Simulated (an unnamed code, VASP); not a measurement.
# SnTe in two plane-wave programs, part 2 of 2

Aim: how closely do two programs agree when they are given the same cell, functional and k mesh? The cell is taken from a series of runs on this material, whose earlier steps may have relaxed, scaled, displaced or heated it; both programs get it as it stands.

VASP 6.6.1 and the unnamed code.

So far: Set-up; the unnamed code: single point, PBE, pair 1; VASP: single point, PBE, pair 1; Comparison; the unnamed code: single point, PBE, pair 2.

**6. VASP: single point, PBE, pair 2**

Level of this step: PBE; plane waves and PAW (Sn_d, Te) (VASP).

The same cell, functional and mesh now go to VASP, with its own data sets.

File INCAR:

```
SYSTEM = SnTe
PREC = Accurate
ENCUT = 400
EDIFF = 1E-06
NELM = 120
ISMEAR = 0
SIGMA = 0.01
LREAL = .FALSE.
ALGO = Normal
GGA = PE
NBANDS = 49
LORBIT = 11
LWAVE = .FALSE.
LCHARG = .FALSE.
ISIF = 2
LDIPOL = .TRUE.
IDIPOL = 3
DIPOL = 0.5 0.5 0.5
LVHAR = .TRUE.
LASPH = .TRUE.
GGA_COMPAT = .FALSE.
EFERMI = MIDGAP
NELMDL = -8
KPAR = 2
```

File POSCAR:

```
SnTe
1.0
    4.6996032096      0.0000000000      0.0000000000
    0.0000000000      4.5447197930      0.0000000000
    0.0000000000      0.0000000000     41.6000000000
Sn Te
4 4
Direct
    0.0794067284      0.2500000000      0.3905027063
    0.5813456068      0.7500000000      0.4603945484
    0.9205932716      0.7500000000      0.6094972937
    0.4186543932      0.2500000000      0.5396054516
    0.5175061868      0.7500000000      0.3897058826
    0.0158126123      0.2500000000      0.4604911314
    0.4824938132      0.2500000000      0.6102941174
    0.9841873877      0.7500000000      0.5395088686
```

File KPOINTS:

```
Automatic mesh
0
Gamma
6 6 1
0 0 0
```

PAW data sets: Sn_d and Te (PBE family, release 64).

The run is started by

```bash
$ mpirun -np 2 vasp_std
```

Numbers of over 12 decimals in the logs are rounded to 6 here.

The program printed:

```text
[banner, memory and clock lines left out]
running    2 mpi-ranks, on    1 nodes
[...]
LDA part: xc-table for (Slater+PW92), standard interpolation
 POSCAR, INCAR and KPOINTS ok, starting setup
[...]
entering main loop
       N       E                     dE             d eps       ncg     rms          rms(c)
DAV:   1     0.548674326078E+03    0.54867E+03   -0.30267E+04  1976   0.110E+03
DAV:   2     0.288164893294E+02   -0.51986E+03   -0.50838E+03  1901   0.275E+02
DAV:   3    -0.274552003933E+02   -0.56272E+02   -0.55357E+02  1924   0.111E+02
DAV:   4    -0.300712183958E+02   -0.26160E+01   -0.26014E+01  1987   0.264E+01
[...]
DAV:  29    -0.298302430879E+02   -0.32085E-05   -0.89956E-08  1083   0.801E-04    0.174E-03
DAV:  30    -0.298302447762E+02   -0.16883E-05   -0.65961E-08  1026   0.126E-03    0.305E-04
DAV:  31    -0.298302454780E+02   -0.70175E-06   -0.34055E-08  1008   0.592E-04
   1 F= -.29830245E+02 E0= -.29830245E+02  d E =0.000000E+00
```

From OUTCAR (step 6):

```text
  Total       -0.1202940      0.0404398      0.5646486      0.0000000      0.0000000     -0.0844445
  in kB       -0.2169166      0.0729218      1.0181862      0.0000000      0.0000000     -0.1522721
  external PRESSURE =       0.2913971 kB  Pullay stress =       0.0000000 kB

 POSITION                                       TOTAL-FORCE (eV/Angst)
 -----------------------------------------------------------------------------------
      0.37318      1.13618     16.24491        -0.023917      0.000000     -0.027337
      2.73209      3.40854     19.15241        -0.031615      0.000000     -0.008616
      4.32642      3.40854     25.35509         0.023917      0.000000      0.027337
      1.96751      1.13618     22.44759         0.031615      0.000000      0.008616
      2.43207      3.40854     16.21176         0.026974      0.000000     -0.040403
      0.07431      1.13618     19.15643         0.051941     -0.000000     -0.000818
      2.26753      1.13618     25.38824        -0.026974      0.000000      0.040403
      4.62529      3.40854     22.44357        -0.051941      0.000000      0.000818
 -----------------------------------------------------------------------------------
    total drift:                                0.000000      0.000000      0.000000

  FREE ENERGIE OF THE ION-ELECTRON SYSTEM (eV)
  ---------------------------------------------------
  free  energy   TOTEN  =       -29.8302454780 eV

  energy  without entropy=      -29.8302454780  energy(sigma->0) =      -29.83024548

[... 3 further parts left out ...]
[key lines of the parts left out:]
E-fermi :  -0.8754
```

**7. Side by side**

What differs besides the data sets and the points named for the pairs above, as far as they apply: fixed occupations in the unnamed code, narrow Gaussian smearing in VASP; the data sets hold 120 valence electrons in the unnamed code (on its PAW soft_1 files) and 80 in VASP. Total energies have different zeros and are not compared.

Both answers:

```csv
quantity,unnamed code,VASP,difference
gap on the k mesh (eV),1.016,1.010,+0.006
```

Forces (eV/Å; atoms numbered as in POSCAR):

```csv
atom,"unnamed code x, y, z","VASP x, y, z"
Sn1,"-0.017, 0.000, -0.015","-0.024, 0.000, -0.027"
Sn2,"-0.026, 0.000, -0.019","-0.032, 0.000, -0.009"
Sn3,"0.017, 0.000, 0.015","0.024, 0.000, 0.027"
Sn4,"0.026, 0.000, 0.019","0.032, 0.000, 0.009"
Te5,"0.020, 0.000, -0.031","0.027, 0.000, -0.040"
Te6,"0.044, 0.000, -0.013","0.052, 0.000, -0.001"
Te7,"-0.020, 0.000, 0.031","-0.027, 0.000, 0.040"
Te8,"-0.044, 0.000, 0.013","-0.052, 0.000, 0.001"
```

The forces differ by 7.5 meV/Å r.m.s., which is 30.2 % of the r.m.s. force of 0.025 eV/Å (both taken over all components). A gap on the mesh is an upper bound, since the band edges may lie between its points. Where the cell holds vacuum, a pressure given here is an average over it and none of the material.

**8. The unnamed code: single point, PBE, pair 3**

With cell and atoms fixed, the geometry can't cause a difference; cores, projectors, grids and the points listed under the comparison can.

The cell is taken from a series of runs on this material, whose earlier steps may have relaxed, scaled, displaced or heated it; both programs get it as it stands.

File input.yaml:

```yaml
crystal:
  lattice:
    - [4.6996032096, 0.0, 0.0]
    - [0.0, 4.544719793, 0.0]
    - [0.0, 0.0, 41.6]
  atoms:
    - { symbol: Sn, position: [0.0794067284, 0.25, 0.3905027063] }
    - { symbol: Sn, position: [0.5813456068, 0.75, 0.4603945484] }
    - { symbol: Te, position: [0.5175061868, 0.75, 0.3897058826] }
    - { symbol: Te, position: [0.0158126123, 0.25, 0.4604911314] }
    - { symbol: Sn, position: [0.9205932716, 0.75, 0.6094972937] }
    - { symbol: Sn, position: [0.4186543932, 0.25, 0.5396054516] }
    - { symbol: Te, position: [0.4824938132, 0.25, 0.6102941174] }
    - { symbol: Te, position: [0.9841873877, 0.75, 0.5395088686] }
  periodic: [true, true, false]
kpoints:
  mp_grid: { grid: [4, 4, 1] }
  band_path:
    path: [[0, 0, 0], [0.5, 0, 0], [0.5, 0.5, 0], [0, 0.5, 0], [0, 0, 0]]
    npoints: 10
hamiltonian:
  xc: pbe
  pseudopotentials: { kind: paw, paw: { folder: soft_1 } }
scf:
  occupations: { method: fermi_dirac, width: 0.02 }
  n_extra_bands: 6
output:
  eigenvalues: true
  forces: true
  stress: true
  write_density: true
  write_potential: true
  elf: true
  volumetric_format: npy
```

The run is started by

```bash
$ dft run input.yaml --threads 3 --pin off --max-ram 92160MiB --backend cuda --events-out ev --progress --plain --runs-dir out --devices 1 --max-vram 13GiB
```

The program printed:

```text
[...]
GPUs: using 1 of 1 available (devices: 1).
[...]
GPU FFT provider: cuFFT
GPU libraries: cuBLAS 13.8.2, cuFFT 12.4.0, cuSOLVER 12.3.4
Crystal: 8 atoms, lattice volume = 888.509 Å³
Basis set: ecut = 420 eV, 17335 PW (Γ), exchange–correlation on 64×64×576 points (8 copies of the dense FFT grid, shifted against one another)
[...]
k-point 1: bands = [... 56 lower, -5.4136, -5.2827, -4.9867, -4.9654, -3.2044, -2.7519, -2.4783, -2.2598, ... 2 higher]
  k-point 2: bands = [... 56 lower, -5.1072, -5.1072, -4.8256, -4.8256, -3.2755, -3.2755, -3.0522, -3.0522, ... 2 higher]
  k-point 8: bands = [... 56 lower, -6.0299, -6.0299, -5.7948, -5.7948, -1.8391, -1.8391, -1.7036, -1.7036, ... 2 higher]
  ° read free of the cell's end (the report's vacuum.weakly_bound_levels)
[key lines of the parts left out:]
SCF converged after 10 iterations
Free energy (F): -52019.328265 eV
Fermi energy:    -3.964373 eV
P = ½ c Tr σ = -0.1052 N/m
```

It took 15 s on 1 × NVIDIA H100 80GB HBM3 (shared by up to 6 runs) with 3 threads of AMD EPYC 7R13 (Zen 3), shared host; peak memory 1.4 GiB.

**9. VASP: single point, PBE, pair 3**

The same cell, functional, mesh and smearing now go to VASP, with its own data sets.

Edit INCAR of step 6 so:

```diff
@@ -5,4 +5,4 @@
 NELM = 120
-ISMEAR = 0
-SIGMA = 0.01
+ISMEAR = -1
+SIGMA = 0.02
 LREAL = .FALSE.
```

POSCAR is that of step 6.

File KPOINTS:

```
Automatic mesh
0
Gamma
4 4 1
0 0 0
```

The run is started by

```bash
$ mpirun -np 2 vasp_std
```

The program printed:

```text
[... set-up lines as in an earlier step ...]
 entering main loop
       N       E                     dE             d eps       ncg     rms          rms(c)
DAV:   1     0.550904415022E+03    0.55090E+03   -0.30197E+04  1122   0.110E+03
DAV:   2     0.291168771914E+02   -0.52179E+03   -0.51041E+03  1061   0.276E+02
DAV:   3    -0.274391445733E+02   -0.56556E+02   -0.55498E+02  1071   0.111E+02
DAV:   4    -0.301241575642E+02   -0.26850E+01   -0.26693E+01  1107   0.269E+01
[...]
DAV:  26    -0.298869692947E+02    0.10044E-04   -0.10508E-05   926   0.170E-02    0.908E-02
DAV:  27    -0.298869631657E+02    0.61290E-05   -0.11382E-05   928   0.174E-02    0.534E-02
DAV:  28    -0.298869638146E+02   -0.64897E-06   -0.37061E-06   796   0.927E-03
   1 F= -.29886964E+02 E0= -.29886964E+02  d E =-.101386E-13
```

Parts of OUTCAR (step 9):

```text
  Total       -0.3617351      0.1272733      0.2268724      0.0000000      0.0000000     -0.0759880
  in kB       -0.6522883      0.2295018      0.4091011      0.0000000      0.0000000     -0.1370232
  external PRESSURE =      -0.0045618 kB  Pullay stress =       0.0000000 kB

 POSITION                                       TOTAL-FORCE (eV/Angst)
 -----------------------------------------------------------------------------------
      0.37318      1.13618     16.24491         0.004923      0.000000      0.007398
      2.73209      3.40854     19.15241        -0.008676      0.000000     -0.042187
      4.32642      3.40854     25.35509        -0.004923      0.000000     -0.007398
      1.96751      1.13618     22.44759         0.008676      0.000000      0.042187
      2.43207      3.40854     16.21176        -0.003542      0.000000     -0.002742
      0.07431      1.13618     19.15643         0.032018     -0.000000     -0.044040
      2.26753      1.13618     25.38824         0.003542      0.000000      0.002742
      4.62529      3.40854     22.44357        -0.032018      0.000000      0.044040
 -----------------------------------------------------------------------------------
    total drift:                                0.000000      0.000000      0.000000

  FREE ENERGIE OF THE ION-ELECTRON SYSTEM (eV)
  ---------------------------------------------------
  free  energy   TOTEN  =       -29.8869638146 eV

  energy  without entropy=      -29.8869638146  energy(sigma->0) =      -29.88696381

[... 1 part as in an earlier step ...]

[... 2 further parts left out ...]
[key lines of the parts left out:]
E-fermi :  -0.9460
```

**10. Comparison**

What differs besides the data sets and the points named for the pairs above, as far as they apply: the data sets hold 120 valence electrons in the unnamed code (on its PAW soft_1 files) and 80 in VASP. Total energies have different zeros and are not compared.

Both answers:

```csv
quantity,unnamed code,VASP,difference
gap on the k mesh (eV),1.252,1.251,+0.001
```

Forces (eV/Å; atoms numbered as in POSCAR):

```csv
atom,"unnamed code x, y, z","VASP x, y, z"
Sn1,"0.011, 0.000, 0.019","0.005, 0.000, 0.007"
Sn2,"-0.005, 0.000, -0.052","-0.009, 0.000, -0.042"
Sn3,"-0.011, 0.000, -0.019","-0.005, 0.000, -0.007"
Sn4,"0.005, 0.000, 0.052","0.009, 0.000, 0.042"
Te5,"-0.010, 0.000, 0.007","-0.004, 0.000, -0.003"
Te6,"0.025, 0.000, -0.056","0.032, 0.000, -0.044"
Te7,"0.010, 0.000, -0.007","0.004, 0.000, 0.003"
Te8,"-0.025, 0.000, 0.056","-0.032, 0.000, 0.044"
```

The forces differ by 6.9 meV/Å r.m.s., which is 34.2 % of the r.m.s. force of 0.020 eV/Å (both taken over all components). A gap on the mesh is an upper bound, since the band edges may lie between its points. VASP's last cycles still show a density residual of 5e-03, so its state may not be settled. Where the cell holds vacuum, a pressure given here is an average over it and none of the material.

**11. What came out**

- difference in gap on the k mesh (single point, PBE, pair 1): -0.0024 eV
- r.m.s. force difference (single point, PBE, pair 1): 7.5 meV/Å
- difference in gap on the k mesh (single point, PBE, pair 2): 0.0064 eV
- r.m.s. force difference (single point, PBE, pair 2): 7.5 meV/Å
- difference in gap on the k mesh (single point, PBE, pair 3): 0.0014 eV
- r.m.s. force difference (single point, PBE, pair 3): 6.9 meV/Å

**Reading.** The r.m.s. force difference is 7.5 meV/Å (single point, PBE, pair 2), within the 12 meV/Å picked in this series as the mark of a large difference. The data sets hold unlike numbers of valence electrons (60 in the unnamed code and 40 in VASP and 120 in the unnamed code and 80 in VASP), so part of the differences may come from the potentials. Pairs 2 and 3 hold one cell, so they aren't independent. 1 further pair of this series is not shown here. How closely two codes agree says nothing of how well the functional describes the real material.

[Lines on the potential files, build, host, timing and source positions are cut from VASP's logs without a mark.]

[Logs are printed without paths, hosts, clocks, repeated set-up lines and the standing remarks that a program may print on its own settings, such as how far it seeks lower states.]

[Hosts, paths, dates, database ids (printed as entryN), source tags and the programs' standing remarks are cut or masked in the printed files.]

[VASP runs that did not converge can be left out without a line of their own.]
